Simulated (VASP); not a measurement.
A convergence study with VASP on BN (space group no. 186 when undisturbed): a few settings are varied, all else stays as given below, so the limit is that of these other settings. One atom is moved off its site, so that forces are finite.

```yaml
crystal:
  lattice:
    - [1.26862, -2.19732, 0.00000]
    - [1.26862, 2.19732, 0.00000]
    - [0.00000, 0.00000, 4.19890]
  atoms:
    - { symbol: B, position: [0.66667, 0.33333, 0.51191] }
    - { symbol: B, position: [0.33333, 0.66667, 0.00000] }
    - { symbol: N, position: [0.66667, 0.33333, 0.87500] }
    - { symbol: N, position: [0.33333, 0.66667, 0.37500] }
```

Calculation: PBE GGA, VASP's PBE PAW potentials (set 64) (plane waves; VASP 6.6.1). The last row used: 400 eV cut-off, 17×17×9 Γ-centred mesh shifted by (0.5, 0.5, 0.5), Fermi-Dirac smearing of 0.050 eV, potentials B N.

| setting | E (eV/atom) | pressure (GPa) | irreducible k-points |
|---|---|---|---|
| 3×3×2 mesh | -8.7253 | 0.76 | 6 |
| 4×4×2 mesh | -8.6987 | 1.26 | 10 |
| 4×4×3 mesh | -8.6998 | 1.52 | 16 |
| 5×5×3 mesh | -8.6937 | 1.51 | 24 |
| 6×6×3 mesh | -8.6929 | 1.59 | 33 |
| 6×6×4 mesh | ? | 1.57 | 42 |
| 7×7×4 mesh | -8.6919 | 1.58 | 56 |
| 8×8×4 mesh | -8.6918 | 1.57 | 72 |
| 9×9×5 mesh | -8.6920 | 1.60 | 115 |
| 10×10×6 mesh | ? | 1.57 | 165 |
| 12×12×6 mesh | -8.6918 | 1.59 | 234 |
| 13×13×7 mesh | -8.6919 | 1.59 | 322 |
| 14×14×8 mesh | -8.6919 | 1.60 | 420 |
| 16×16×8 mesh | -8.6918 | 1.59 | 544 |
| 17×17×9 mesh | -8.6918 | 1.59 | 693 |

### Question
Complete the blanks.

### Answer

- 6×6×4 mesh, E (eV/atom): -8.6921
- 10×10×6 mesh, E (eV/atom): -8.6917

Left out are rungs that failed or repeat a setting and relaxations that didn't move; long series are thinned to 24 rows.

The structure is a typed BN crystal (space group no. 186). The cell was not relaxed at this level, it is distorted from the ideal structure.
